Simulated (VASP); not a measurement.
All values below come from r2SCAN meta-GGA, VASP's PBE PAW potentials (set 64) (plane waves; VASP 6.6.1).

VASP input:

### INCAR
```
ALGO=Normal
DIPOL=0.5 0.5 0.5
EDIFF=1E-6
ENCUT=400
IDIPOL=3
ISMEAR=1
LASPH=T
LCHARG=F
LDIPOL=T
LMAXMIX=4
LMIXTAU=T
LORBIT=11
LREAL=F
LVHAR=T
LWAVE=F
METAGGA=R2SCAN
NELM=100
NELMIN=4
PREC=Normal
SIGMA=0.1
SYSTEM=Nb(100) slab
```

File POSCAR:
```
Nb(100) slab
1
    3.3038533307     0.0000000000     0.0000000000
    0.0000000000     3.3038533307     0.0000000000
    0.0000000000     0.0000000000    24.9290751318
Nb
6
Direct
  0.5000000000   1.0000000000   0.3395534698
  1.0000000000   0.5000000000   0.3978377818
  0.5000000000   1.0000000000   0.4634635274
  0.0000000000   0.5000000000   0.5365364726
  0.5000000000   1.0000000000   0.6021622182
  0.0000000000   0.5000000000   0.6604465302
```

KPOINTS:
```
Automatic
0
Gamma
 8 8 1
```

POTCAR, in this order: Nb_sv (PBE.64 set). Program: vasp_std. Read from the step before: WAVECAR.

The run wrote:

**OSZICAR**
```
       N       E                     dE             d eps       ncg     rms          rms(c)
DAV:   1    -0.145724133194E+03   -0.14572E+03   -0.65163E-04  1730   0.141E-01    0.393E-02
DAV:   2    -0.145724608993E+03   -0.47580E-03   -0.42222E-03  2136   0.335E-01    0.131E-01
DAV:   3    -0.145724001822E+03    0.60717E-03   -0.24331E-03  2030   0.277E-01    0.105E-02
DAV:   4    -0.145723999668E+03    0.21548E-05   -0.14883E-04  1852   0.610E-02    0.436E-03
DAV:   5    -0.145724003263E+03   -0.35950E-05   -0.22765E-05  1456   0.262E-02    0.347E-03
DAV:   6    -0.145724036098E+03   -0.32835E-04   -0.12666E-05  1388   0.270E-02    0.202E-03
DAV:   7    -0.145724061557E+03   -0.25459E-04   -0.10539E-05  1324   0.260E-02    0.758E-04
DAV:   8    -0.145724070172E+03   -0.86148E-05   -0.64124E-06  1040   0.176E-02    0.517E-04
DAV:   9    -0.145724049847E+03    0.20325E-04   -0.58570E-06  1312   0.205E-02    0.377E-04
DAV:  10    -0.145724061546E+03   -0.11699E-04   -0.12960E-05  1360   0.315E-02    0.432E-04
DAV:  11    -0.145724024916E+03    0.36631E-04   -0.42614E-05  1384   0.581E-02    0.919E-04
DAV:  12    -0.145724030368E+03   -0.54522E-05   -0.60325E-06  1232   0.213E-02    0.426E-04
DAV:  13    -0.145724019608E+03    0.10760E-04   -0.38102E-06  1288   0.187E-02    0.544E-04
DAV:  14    -0.145724055086E+03   -0.35479E-04   -0.21354E-05  1382   0.433E-02    0.574E-04
DAV:  15    -0.145724054931E+03    0.15589E-06   -0.33511E-06  1088   0.171E-02
   1 F= -.14572405E+03 E0= -.14572504E+03  d E =0.294410E-02
```

File OUTCAR:
```
------------------------ aborting loop because EDIFF is reached ----------------------------------------
  FORCE on cell =-STRESS in cart. coord.  units (eV):
  Direction    XX          YY          ZZ          XY          YZ          ZX
  --------------------------------------------------------------------------------------
  Total       -2.6184668     -2.6184668     -2.7193413      0.0000000      0.0000000      0.0000000
  in kB      -15.4173584    -15.4173584    -16.0113005      0.0000000      0.0000000      0.0000000
  external PRESSURE =     -15.6153391 kB  Pullay stress =       0.0000000 kB
  volume of cell :      272.11
      direct lattice vectors                 reciprocal lattice vectors
     3.303853331  0.000000000  0.000000000     0.302676875  0.000000000  0.000000000
     0.000000000  3.303853331  0.000000000     0.000000000  0.302676875  0.000000000
     0.000000000  0.000000000 24.929075132     0.000000000  0.000000000  0.040113803
 POSITION                                       TOTAL-FORCE (eV/Angst)
 -----------------------------------------------------------------------------------
      1.65193      0.00000      8.46475        -0.000000      0.000000      0.150955
      0.00000      1.65193      9.91773         0.000000      0.000000      0.179284
      1.65193      0.00000     11.55372         0.000000      0.000000      0.120446
      0.00000      1.65193     13.37536         0.000000      0.000000     -0.120446
      1.65193      0.00000     15.01135        -0.000000      0.000000     -0.179284
      0.00000      1.65193     16.46432         0.000000      0.000000     -0.150955
 -----------------------------------------------------------------------------------
    total drift:                                0.000000      0.000000      0.000000
  FREE ENERGIE OF THE ION-ELECTRON SYSTEM (eV)
  ---------------------------------------------------
  free  energy   TOTEN  =      -145.7240549306 eV

  energy  without entropy=     -145.7269990283  energy(sigma->0) =     -145.72503630

 total charge

# of ion       s       p       d       tot
------------------------------------------
    1        2.225   5.953   2.489  10.667
    2        2.231   6.004   2.555  10.790
    3        2.210   6.010   2.416  10.636
    4        2.210   6.010   2.416  10.636
    5        2.231   6.004   2.555  10.790
    6        2.225   5.953   2.489  10.667
--------------------------------------------------
tot         13.332  35.933  14.920  64.186
```
(Selected blocks of OUTCAR.)

### OUTCAR
```
 val. band max:        2.5332654598   @ k =   0.5000   0.3750   0.0000

 cond. band min:       2.6044358482   @ k =   0.3750   0.1250   0.0000


 Fermi energy:         2.5348250211

 k-point     1 :       0.0000    0.0000    0.0000
  band No.  band energies     occupation
      1     -54.2892      2.00000
      2     -54.2884      2.00000
      3     -53.8541      2.00000
      4     -53.7142      2.00000
      5     -53.3840      2.00000
      6     -53.3736      2.00000
      7     -29.7920      2.00000
      8     -29.7831      2.00000
      9     -29.6492      2.00000
     10     -29.6492      2.00000
     11     -29.6389      2.00000
     12     -29.6389      2.00000
     13     -29.4354      2.00000
     14     -29.2099      2.00000
     15     -29.2099      2.00000
     16     -29.2050      2.00000
     17     -28.9509      2.00000
     18     -28.9509      2.00000
     19     -28.7541      2.00000
     20     -28.5624      2.00000
     21     -28.4945      2.00000
     22     -28.4945      2.00000
     23     -28.4372      2.00000
     24     -28.4372      2.00000
     25      -3.5222      2.00000
     26      -2.4951      2.00000
     27      -1.4755      2.00000
     28      -1.1849      2.00000
     29      -1.1743      2.00000
     30      -1.1302      2.00000
     31      -0.4976      2.00000
     32      -0.2140      2.00000
     33       0.4211      2.00000
     34       1.9947      2.00000
     35       2.6350     -0.05070
     36       2.6575     -0.07091
     37       2.6927     -0.04811
     38       2.6962     -0.04488
     39       2.6962     -0.04488
     40       2.8901     -0.00001
     41       2.8971     -0.00000
     42       2.8971     -0.00000
     43       3.0834     -0.00000
     44       3.0834     -0.00000
     45       3.7731     -0.00000
     46       3.7731     -0.00000

 k-point     2 :       0.1250    0.0000    0.0000
  band No.  band energies     occupation
      1     -54.2808      2.00000
      2     -54.2802      2.00000
...
```

This is a static run at fixed geometry, and its electronic loop converged. The slab is not fully relaxed: forces of up to 0.18 eV/Å remain on the atoms.

The cell is a thin slab with vacuum, built from Nb (bcc): (100) face.
